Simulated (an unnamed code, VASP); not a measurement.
# Al (110): VASP beside the unnamed code

Wanted: the spread between two codes on one cell, functional and k mesh. Of the first pair: The cell is taken from a series of runs on this material, whose earlier steps may have relaxed, scaled, displaced or heated it; both programs get it as it stands.

Method: plane waves, with VASP 6.6.1 beside it; PBE, in the unnamed code.

## (1) The starting structure

The cell holds 11 atoms: 11 Al. Its edges and angles: a = 4.050 Å, b = 2.864 Å, c = 30.319 Å, α = 90.0°, β = 90.0°, γ = 90.0°. Vacuum lies along c.

As a file:

```
Al
1.0
     4.05000    0.00000    0.00000
     0.00000    2.86378    0.00000
     0.00000    0.00000   30.31891
Al
11
Cartesian
  0.0000 0.0000 8.0000
  2.0250 1.4319 9.4319
  0.0000 0.0000 10.8638
  2.0250 1.4319 12.2957
  0.0000 0.0000 13.7276
  2.0250 1.4319 15.1624
  0.0000 0.0000 16.5944
  2.0250 1.4319 18.0382
  0.0000 0.0000 19.4166
  2.0250 1.4319 20.9031
  0.0000 0.0000 22.2037
```

## (2) VASP: single point, PBE, pair 1

A single point takes one fixed geometry, so differences don't come from the geometry; what else differs is listed under the comparison.

Lines of VASP's logs that name or quote its potential files are left out.

File INCAR:

```
SYSTEM = Al
PREC = Accurate
ENCUT = 400
EDIFF = 1E-06
NELM = 120
ISMEAR = -1
SIGMA = 0.1
LREAL = .FALSE.
ALGO = Normal
GGA = PE
NBANDS = 27
LORBIT = 11
LWAVE = .FALSE.
LCHARG = .FALSE.
ISIF = 2
LDIPOL = .TRUE.
IDIPOL = 3
DIPOL = 0.5 0.5 0.5
LVHAR = .TRUE.
LASPH = .TRUE.
GGA_COMPAT = .FALSE.
NELMDL = -8
KPAR = 2
```

File POSCAR:

```
Al
1.0
    4.0500000000      0.0000000000      0.0000000000
    0.0000000000      2.8637824638      0.0000000000
    0.0000000000      0.0000000000     30.3189123190
Al
11
Direct
    0.0000000000      0.0000000000      0.2638617084
    0.5000000000      0.5000000000      0.3110893667
    0.0000000000      0.0000000000      0.3583170250
    0.5000000000      0.5000000000      0.4055446833
    0.0000000000      0.0000000000      0.4527723417
    0.5000000000      0.5000000000      0.5000968912
    0.0000000000      0.0000000000      0.5473274073
    0.5000000000      0.5000000000      0.5949486328
    0.0000000000      0.0000000000      0.6404133368
    0.5000000000      0.5000000000      0.6894419841
    0.0000000000      0.0000000000      0.7323374035
```

File KPOINTS:

```
Automatic mesh
0
Gamma
8 11 1
0 0 0
```

The projector-augmented-wave data sets are Al (PBE family, release 64).

Started as:

```console
$ mpirun -np 2 vasp_std
```

Numbers of over 12 decimals in the logs are rounded to 6 here.

Log:

```text
[banner, memory and clock lines left out]
running    2 mpi-ranks, on    1 nodes
 distrk:  each k-point on    1 cores,    2 groups
 distr:  one band on    1 cores,    1 groups

 POSCAR found type information on POSCAR Al
 POSCAR found :  1 types and      11 ions
 LDA part: xc-table for (Slater+PW92), standard interpolation
 POSCAR, INCAR and KPOINTS ok, starting setup
 FFT: planning ... GRIDC
 FFT: planning ... GRID_SOFT
 FFT: planning ... GRID
 WAVECAR not read
 entering main loop
       N       E                     dE             d eps       ncg     rms          rms(c)
DAV:   1     0.708999714426E+02    0.70900E+02   -0.91122E+03  1620   0.730E+02
DAV:   2    -0.354877658581E+02   -0.10639E+03   -0.98032E+02  2170   0.133E+02
DAV:   3    -0.410285276707E+02   -0.55408E+01   -0.53440E+01  2213   0.290E+01
DAV:   4    -0.412543104959E+02   -0.22578E+00   -0.22517E+00  2656   0.681E+00
DAV:   5    -0.412597005727E+02   -0.53901E-02   -0.53888E-02  2460   0.102E+00
DAV:   6    -0.412599014221E+02   -0.20085E-03   -0.20084E-03  2728   0.190E-01
DAV:   7    -0.412599073452E+02   -0.59231E-05   -0.59230E-05  2370   0.301E-02
DAV:   8    -0.412599076550E+02   -0.30985E-06   -0.30981E-06  2168   0.600E-03    0.469E+00
DAV:   9    -0.421529926568E+02   -0.89309E+00   -0.10947E+01  2054   0.140E+01    0.427E+00
DAV:  10    -0.437217889736E+02   -0.15688E+01   -0.23027E+01  2374   0.198E+01    0.495E+00
DAV:  11    -0.403387859337E+02    0.33830E+01   -0.20337E+01  2338   0.171E+01    0.248E+00
DAV:  12    -0.398857574694E+02    0.45303E+00   -0.16568E+00  2115   0.482E+00    0.672E-01
DAV:  13    -0.398635607549E+02    0.22197E-01   -0.17964E-01  2178   0.184E+00    0.481E-01
DAV:  14    -0.398642469538E+02   -0.68620E-03   -0.24066E-02  2066   0.698E-01    0.294E-01
[...]
DAV:  22    -0.398601226440E+02   -0.85958E-04   -0.14983E-05  1799   0.129E-02    0.394E-03
DAV:  23    -0.398601641616E+02   -0.41518E-04   -0.75399E-06  1695   0.741E-03    0.254E-03
DAV:  24    -0.398601838197E+02   -0.19658E-04   -0.31311E-06  1643   0.406E-03    0.160E-03
DAV:  25    -0.398602118726E+02   -0.28053E-04   -0.15193E-06  1562   0.302E-03    0.811E-04
DAV:  26    -0.398602388251E+02   -0.26952E-04   -0.19183E-06  1557   0.235E-03    0.111E-03
DAV:  27    -0.398602460184E+02   -0.71933E-05   -0.36921E-07  1468   0.127E-03    0.723E-04
DAV:  28    -0.398602500799E+02   -0.40615E-05   -0.25842E-07  1333   0.943E-04    0.264E-04
DAV:  29    -0.398602509373E+02   -0.85747E-06   -0.47488E-08  1302   0.531E-04
   1 F= -.39860251E+02 E0= -.39789221E+02  d E =-.142061E+00
```

Hardware: 2 MPI ranks of AMD EPYC 9R45 (Zen 5), shared host.

OUTCAR, selected parts (step 2):

```text
ion  position               nearest neighbor table
   1  0.000  0.000  0.264-   3 2.86   2 2.86   2 2.86   2 2.86   2 2.86
   2  0.500  0.500  0.311-   4 2.86   3 2.86   3 2.86   3 2.86   3 2.86   1 2.86   1 2.86   1 2.86
                             1 2.86
   3  0.000  0.000  0.358-   1 2.86   2 2.86   2 2.86   2 2.86   2 2.86   4 2.86   4 2.86   4 2.86
                             4 2.86   5 2.86
   4  0.500  0.500  0.406-   2 2.86   3 2.86   3 2.86   3 2.86   3 2.86   5 2.86   5 2.86   5 2.86
                             5 2.86   6 2.87
   5  0.000  0.000  0.453-   4 2.86   4 2.86   4 2.86   4 2.86   3 2.86   6 2.87   6 2.87   6 2.87
                             6 2.87   7 2.87
   6  0.500  0.500  0.500-   7 2.86   7 2.86   7 2.86   7 2.86   5 2.87   5 2.87   5 2.87   5 2.87
                             4 2.87   8 2.88
   7  0.000  0.000  0.547-   9 2.82   6 2.86   6 2.86   6 2.86   6 2.86   5 2.87   8 2.87   8 2.87
                             8 2.87   8 2.87
   8  0.500  0.500  0.595-   9 2.84   9 2.84   9 2.84   9 2.84  10 2.86   7 2.87   7 2.87   7 2.87
                             7 2.87   6 2.88
   9  0.000  0.000  0.640-  11 2.79   7 2.82   8 2.84   8 2.84   8 2.84   8 2.84  10 2.89  10 2.89
                            10 2.89  10 2.89
  10  0.500  0.500  0.689-  11 2.80  11 2.80  11 2.80  11 2.80   8 2.86   9 2.89   9 2.89   9 2.89
                             9 2.89
  11  0.000  0.000  0.732-   9 2.79  10 2.80  10 2.80  10 2.80  10 2.80

  LATTYP: Found a simple orthorhombic cell.
 ALAT       =     2.8637824638
 B/A-ratio  =     1.4142135624
 C/A-ratio  =    10.5870165427

 Subroutine GETGRP returns: Found  4 space group operations
 (whereof  4 operations were pure point group operations)

The static configuration has the point symmetry C_2v.

 Found     30 irreducible k-points:

   k-points           NKPTS =     30   k-points in BZ     NKDIM =     30   number of bands    NBANDS=     27

   dimension x,y,z NGX =    28 NGY =   20 NGZ =  200
   dimension x,y,z NGXF=    56 NGYF=   40 NGZF=  400

   ENCUT  =  400.0 eV  29.40 Ry    5.42 a.u.   6.60  4.67 49.44*2*pi/ulx,y,z

   NELECT =      33.0000    total number of electrons

 k-points in reciprocal lattice and weights: Automatic mesh
   0.00000000  0.00000000  0.00000000       0.011
   0.12500000  0.00000000  0.00000000       0.023
   0.25000000  0.00000000  0.00000000       0.023
   0.37500000  0.00000000  0.00000000       0.023
   0.50000000  0.00000000  0.00000000       0.011
   0.00000000  0.09090909  0.00000000       0.023
   0.12500000  0.09090909  0.00000000       0.045
   0.25000000  0.09090909  0.00000000       0.045
   0.37500000  0.09090909  0.00000000       0.045
[...]
0.37500000  0.45454545  0.00000000       0.045
   0.50000000  0.45454545  0.00000000       0.023

 dipolmoment           0.000000      0.000000     -0.000281 electrons x Angstroem

 average (electrostatic) potential at core
       1 -78.5298       2 -78.4269       3 -78.3839       4 -78.4000       5 -78.4248
       6 -78.4607       7 -78.4331       8 -78.3956       9 -78.3700      10 -78.4196
      11 -78.4712

 E-fermi :   2.2619

 k-point     1 :       0.0000    0.0000    0.0000
  band No.  band energies     occupation
    ...
     14       1.1678      1.99996
     15       1.2754      1.99990
     16       1.8499      1.96803
     17       2.0438      1.79708
     18       2.3668      0.51885
     19       2.9075      0.00314
     20       3.7107      0.00000
     21       3.7265      0.00000
     22       4.1689      0.00000
     23       5.2626      0.00000
    ...

 k-point     2 :       0.1250    0.0000    0.0000
  band No.  band energies     occupation
    ...
     11      -0.9712      2.00000
     12      -0.1042      2.00000
     13       0.5082      2.00000
     14       1.1432      1.99997
     15       2.0733      1.73672
     16       2.4489      0.26708
     17       2.6218      0.05324
     18       2.8629      0.00490
     19       3.4740      0.00001
     20       3.8021      0.00000
    ...

 k-point     3 :       0.2500    0.0000    0.0000
  band No.  band energies     occupation
    ...
     11      -1.7979      2.00000
     12      -0.7017      2.00000
     13      -0.6362      2.00000
     14       0.7740      2.00000
     15       0.9702      2.00000
     16       2.4137      0.35964
     17       2.6279      0.05019
     18       4.1109      0.00000
     19       4.3327      0.00000
     20       4.9193      0.00000
    ...

  Total       -1.2429013     -2.2422627     -0.8411664      0.0000000      0.0000000      0.0000000
  in kB       -5.6628958    -10.2161770     -3.8325149      0.0000000      0.0000000      0.0000000
  external PRESSURE =      -6.5705292 kB  Pullay stress =       0.0000000 kB

  energy-cutoff  :      400.00
  volume of cell :      351.65
      direct lattice vectors                 reciprocal lattice vectors
     4.050000000  0.000000000  0.000000000     0.246913580  0.000000000  0.000000000
     0.000000000  2.863782464  0.000000000     0.000000000  0.349188534  0.000000000
     0.000000000  0.000000000 30.318912319     0.000000000  0.000000000  0.032982714

 POSITION                                       TOTAL-FORCE (eV/Angst)
 -----------------------------------------------------------------------------------
      0.00000      0.00000      8.00000         0.000000      0.000000      0.265390
      2.02500      1.43189      9.43189         0.000000      0.000000     -0.173157
      0.00000      0.00000     10.86378         0.000000      0.000000      0.045597
      2.02500      1.43189     12.29567         0.000000      0.000000     -0.078348
      0.00000      0.00000     13.72756         0.000000      0.000000     -0.065206
      2.02500      1.43189     15.16239         0.000000      0.000000      0.007839
      0.00000      0.00000     16.59437         0.000000      0.000000      0.002009
      2.02500      1.43189     18.03820         0.000000      0.000000      0.003770
      0.00000      0.00000     19.41664         0.000000      0.000000     -0.003062
      2.02500      1.43189     20.90313         0.000000      0.000000     -0.004283
      0.00000      0.00000     22.20367         0.000000      0.000000     -0.000549
 -----------------------------------------------------------------------------------
    total drift:                               -0.000000     -0.000000      0.000028

  FREE ENERGIE OF THE ION-ELECTRON SYSTEM (eV)
  ---------------------------------------------------
  free  energy   TOTEN  =       -39.8602509373 eV

  energy  without entropy=      -39.7181902250  energy(sigma->0) =      -39.78922058

 vacuum level on the upper side and lower side of the slab         6.268         6.272

 total charge
# of ion       s       p       d       tot
------------------------------------------
    1        0.478   0.278   0.000   0.757
    2        0.435   0.327   0.000   0.763
    3        0.430   0.339   0.000   0.769
    4        0.429   0.338   0.000   0.767
    5        0.431   0.335   0.000   0.766
    6        0.431   0.332   0.000   0.764
    7        0.431   0.336   0.000   0.767
    8        0.429   0.341   0.000   0.770
    9        0.430   0.344   0.000   0.774
   10        0.435   0.331   0.000   0.767
   11        0.472   0.296   0.000   0.768
--------------------------------------------------
tot          4.832   3.599   0.000   8.431

[... 3 further parts left out ...]
```

## (3) the unnamed code: single point, PBE, pair 1

The unnamed code runs on its default PAW (the set named soft_2) files.

The same cell, functional, mesh and smearing now go to the unnamed code, which takes its cutoff from its data sets.

File input.yaml:

```yaml
crystal:
  lattice:
    - [4.05, 0.0, 0.0]
    - [0.0, 2.8637824638, 0.0]
    - [0.0, 0.0, 30.318912319]
  atoms:
    - { symbol: Al, position: [0.0, 0.0, 0.2638617084] }
    - { symbol: Al, position: [0.5, 0.5, 0.3110893667] }
    - { symbol: Al, position: [0.0, 0.0, 0.358317025] }
    - { symbol: Al, position: [0.5, 0.5, 0.4055446833] }
    - { symbol: Al, position: [0.0, 0.0, 0.4527723417] }
    - { symbol: Al, position: [0.5, 0.5, 0.5000968912] }
    - { symbol: Al, position: [0.0, 0.0, 0.5473274073] }
    - { symbol: Al, position: [0.5, 0.5, 0.5949486328] }
    - { symbol: Al, position: [0.0, 0.0, 0.6404133368] }
    - { symbol: Al, position: [0.5, 0.5, 0.6894419841] }
    - { symbol: Al, position: [0.0, 0.0, 0.7323374035] }
kpoints:
  mp_grid: { grid: [8, 11, 1] }
hamiltonian:
  xc: pbe
scf:
  occupations: { method: fermi_dirac, width: 0.1 }
efield:
  axis: 3
  dipole_correction: true
  ramp_width: 0.05
output:
  forces: true
  write_potential: true
  write_density: true
  volumetric_format: npy
  elf: true
```

Started as:

```console
$ dft run input.yaml --threads 4 --pin off --max-ram 8192MiB --backend cpu --events-out ev --progress --plain --runs-dir out
```

Log:

```text
Engine: dft, aarch64-unknown-linux-gnu
Pseudopotentials: kind: paw
Pseudopotential: Al, paw, valence charge 3, recommended cutoff 420 eV (normal), Al.paw
Functional definition: PBE
  parameter kappa = 0.804
  parameter beta = 0.066725
  exchange = pbe_x(kappa = kappa, mu = beta*pi^2/3)
  correlation = pbe_c(beta = beta)
Crystal: 11 atoms, lattice volume = 351.648 Å³
Basis set: ecut = 420 eV, 6893 PW (Γ), exchange–correlation on 60×40×432 points (8 copies of the dense FFT grid, shifted against one another)
Bands: 28, of which v1, the nominal top of the filled ones, is band 17 counted from 1 (16 counted from 0)
Symmetry: 4 space group operations
Space group: Pmm2 (ITA 25), of the structure as read, at distance tolerance 7.1e-5 Å
k-points: 30 of 88
Non-local potential: Al, projectors of the file, l = 0: 2, l = 1: 2, l = 2: 1
PAW form: soft (Blöchl's): semilocal exchange-correlation on the pseudo side does not see the compensation charge
PAW one-centre angular grid: Al, 110 points (default); XC on 64 Gauss nodes
Initial density: superposition of atomic densities (neutral atoms: chi_scale 0, normalization atom), corrected by the library's trained network
Initial wavefunctions: pseudopotential atomic-orbital guess
Functional: x = pbe(κ = 0.804, μ = 0.219515), c = pbe(β = 0.066725)
SCF iter   1: F=—  HF=-5911.183029 eV  |F-HF|=—  |Δ(HF+E_count)|=         —  Δρ=9.87e-4  dr2=1.03e-2  ethr=1.77e-3  p=-0.001 e·Å  D=-3.77e-4 V/Å  ΔV_dip=0.01 eV  dr2_dipole=2.96e-4  V_vac-E_F(+/−)=3.97/3.96 eV  ⟨swp⟩=11.9  Hψ=6111  notcnv=0  defer=6
efield: sawtooth ramp at fractional position 0.9731 (placed from the atoms, in the widest stretch of the axis that holds none; the zero of the levels goes with the place), width 0.0500; the density the first Hamiltonian is built on has a dipole p = -0.001 e·Å; the dipole correction subtracts the counter field D = -3.77e-4 V/Å, which shifts the + side's vacuum level by +0.01 eV against the − side's; the planar-averaged density in the ramp window peaks in size at 2.7e-5 e/Å³
preconditioner: auto → LDOS  [metal: Δε(μ)=0.024 eV  Ē_g=6.582 eV  σ=0.100 eV  W_gap=0.06  n_scr=34 (ndim 8)  ℏωp=11.4 eV  f_vac=0.391  D(μ)=4.19/eV (n_scr^D=14)  β→1.0]
SCF iter   2: F=—  HF=-5911.184022 eV  |F-HF|=—  |Δ(HF+E_count)|=   9.92e-4  Δρ=2.58e-4  dr2=7.04e-4  ethr=3.13e-5  p=-0.000 e·Å  D=-5.14e-6 V/Å  ΔV_dip=0.00 eV  dr2_dipole=1.42e-6  V_vac-E_F(+/−)=4.00/4.00 eV  ⟨swp⟩=2.7  Hψ=1755  notcnv=0  defer=27
SCF iter   3: F=—  HF=-5911.184114 eV  |F-HF|=—  |Δ(HF+E_count)|=   9.29e-5  Δρ=7.40e-5  dr2=5.47e-5  ethr=2.13e-6  p=0.000 e·Å  D=1.27e-4 V/Å  ΔV_dip=-0.00 eV  dr2_dipole=3.59e-7  V_vac-E_F(+/−)=4.00/4.01 eV  ⟨swp⟩=2.4  Hψ=1311  notcnv=0  defer=27
SCF iter   4: F=—  HF=-5911.184413 eV  |F-HF|=—  |Δ(HF+E_count)|=   2.99e-4  Δρ=1.52e-5  dr2=1.79e-6  ethr=1.66e-7  p=0.000 e·Å  D=1.30e-4 V/Å  ΔV_dip=-0.00 eV  dr2_dipole=2.77e-11  V_vac-E_F(+/−)=4.00/4.01 eV  ⟨swp⟩=2.5  Hψ=1356  notcnv=0  defer=27
SCF iter   5: F=—  HF=-5911.184414 eV  |F-HF|=—  |Δ(HF+E_count)|=   6.48e-7  Δρ=3.69e-6  dr2=1.04e-7  ethr=5.43e-9  p=0.000 e·Å  D=1.42e-4 V/Å  ΔV_dip=-0.00 eV  dr2_dipole=4.84e-10  V_vac-E_F(+/−)=4.00/4.01 eV  ⟨swp⟩=2.4  Hψ=1437  notcnv=0  defer=27
SCF iter   6: F=-5911.184414 eV  HF=-5911.184414 eV  |F-HF|=7.81e-9  |Δ(HF+E_count)|=   8.95e-8  Δρ=8.35e-7  dr2=3.96e-9  ethr=3.03e-10  p=0.000 e·Å  D=1.46e-4 V/Å  ΔV_dip=-0.00 eV  dr2_dipole=8.56e-11  V_vac-E_F(+/−)=4.00/4.01 eV  ⟨swp⟩=21.9  Hψ=7573  notcnv=0
SCF 1 converged in 6 iterations: F = -5911.184414 eV  dr2 = 3.96e-9
  greatest PAW one-centre occupation: 0.484 electrons in one spin orbital (limit 2), on the Al atom at site 0 (counted from 0), in its partial waves of l = 0
WARN: The input density's exchange-correlation potential varies sharply where the density is thin. Do not read a vacuum level from v_tot or v_xc, or from such a field of the output density. On a cell that repeats whose density bears no net charge and no dipole along the vacuum's axis use v_es (v_loc + v_h of the components); under efield.dipole_correction with no amplitude use v_es + v_field, which holds any external [...]
SCF converged after 6 iterations
Free energy (F): -5911.184414 eV
Harris-Foulkes:  -5911.184414 eV  (|F-HF|=7.81e-9)
Internal energy: -5911.042157 eV  (E = F + TS)
E sigma→0 (E₀):  -5911.113285 eV
Entropy (-TS):   -0.142258 eV (-12.933 meV/atom)
Fermi energy:    2.232539 eV
Dipole field:    D = 0.000155 V/Å  (p = 0.000301 e·Å, saw-weighted, corrected)
Work function:   Φ+ = 4.0028 eV   Φ− = 4.0075 eV
Levels:          The Fermi level and band energies are counted from a zero that moves with the ramp; work functions are not
--- Per-component energies (eV) ---
  E_band       = -67.816540
  E_kinetic    = 243.085676
  E_local      = -9797.025296  (includes V_loc(G=0)·N_el)
  E_nonlocal   = 114.524011
  E_hartree    = 4862.215424
  E_xc         = -432.787820
  E_vxc        = -312.750828  (∫ρ·V_xc dr)
  E_paw        = -5140.450051  (= ΣΔE_a)
  E_vpaw       = -40.084154  (= ΣTr[D̂ρ^β])
  E_aug_tail   = -0.000024  (compensation charges beyond the density's cutoff)
  E_efield     = 0.000000  (sawtooth field / dipole correction)
  E_vefield    = -0.000240  (∫n·V_field dr)
  E_ewald      = 4239.395923
  E_smearing   = -0.142258  (= −TS)
  E_closure    = 0.000000  (closes the sum)
  Σ components = -5911.184414   (vs F -5911.184414, Δ=0.00e0)
--- Forces (eV/Å), atoms counted from 1 ---
  atom   1  Al     0.00000000     0.00000000     0.26395430
  atom   2  Al     0.00000000     0.00000000    -0.17393768
  atom   3  Al     0.00000000     0.00000000     0.04487114
  atom   4  Al     0.00000000     0.00000000    -0.07820018
  atom   5  Al     0.00000000     0.00000000    -0.06476761
  atom   6  Al     0.00000000     0.00000000     0.00782704
  atom   7  Al     0.00000000     0.00000000     0.00172257
  atom   8  Al     0.00000000     0.00000000     0.00336960
  atom   9  Al     0.00000000     0.00000000    -0.00202535
  atom  10  Al     0.00000000     0.00000000    -0.00374705
  atom  11  Al     0.00000000     0.00000000     0.00093530
  max |Σ_I F_I| component: 2.07e-6 eV/Å
--- Band table (eV; the first three rows and the last of 30) ---
  k-point 0: bands = [... 13 lower, 1.1364, 1.2482, 1.8187, 2.0159, 2.3376, 2.8759, 3.6809, 3.6948, ... 7 higher]
  k-point 1: bands = [... 13 lower, 1.2789, 1.3847, 1.9582, 2.1372, 2.4742, 3.0053, 3.7773, 3.8316, ... 7 higher]
  k-point 2: bands = [... 13 lower, 1.6855, 1.7945, 2.3494, 2.3524, 2.7810, 2.8840, 3.2947, 3.6092, ... 7 higher]
  k-point 29: bands = [... 13 lower, -0.2448, -0.1077, 0.2910, 0.3705, 0.6530, 1.1347, 1.2830, 1.7991, ... 7 higher]
```

It took 10 s on 4 threads of Arm Neoverse V1, shared host; peak memory 0.73 GiB.

In the SCF lines HF is the Harris–Foulkes energy and dr2 the Hartree energy of the density residual, in eV; the loop may stop once dr2 is under the threshold and the program's other checks hold. Hψ counts applications of the Hamiltonian.

## (4) Side by side

Known differences besides the potentials themselves: the cutoff is 420 eV in the unnamed code and 400 eV in VASP. Total energies have different zeros and are not compared.

The two programs side by side:

```csv
quantity,unnamed code,VASP,difference
"work function, lower of the two faces (eV)",4.00,4.01,0.00
"work function, higher of the two faces (eV)",4.01,4.01,0.00
```

Forces on 9 of the 11 atoms, those with the largest forces and the largest differences (eV/Å; atoms numbered as in POSCAR):

```csv
atom,"unnamed code x, y, z","VASP x, y, z"
Al1,"0.000, 0.000, 0.264","0.000, 0.000, 0.265"
Al2,"0.000, 0.000, -0.174","0.000, 0.000, -0.173"
Al3,"0.000, 0.000, 0.045","0.000, 0.000, 0.046"
Al4,"0.000, 0.000, -0.078","0.000, 0.000, -0.078"
Al5,"0.000, 0.000, -0.065","0.000, 0.000, -0.065"
Al6,"0.000, 0.000, 0.008","0.000, 0.000, 0.008"
Al9,"0.000, 0.000, -0.002","0.000, 0.000, -0.003"
Al10,"0.000, 0.000, -0.004","0.000, 0.000, -0.004"
Al11,"0.000, 0.000, 0.001","0.000, 0.000, -0.001"
```

The forces differ by 0.5 meV/Å r.m.s., which is 0.8 % of the r.m.s. force of 0.059 eV/Å (both taken over all components). Where the cell holds vacuum, a pressure given here is an average over it and none of the material.

(Continued in part 2 of 2.)

[Lines on the potential files, build, host, timing and source positions are cut from VASP's logs without a mark.]

[Logs are printed without paths, hosts, clocks, repeated set-up lines and the standing remarks that a program may print on its own settings, such as how far it seeks lower states.]

[Hosts, paths, dates, database ids (printed as entryN), source tags and the programs' standing remarks are cut or masked in the printed files.]

[VASP runs that did not converge can be left out without a line of their own.]
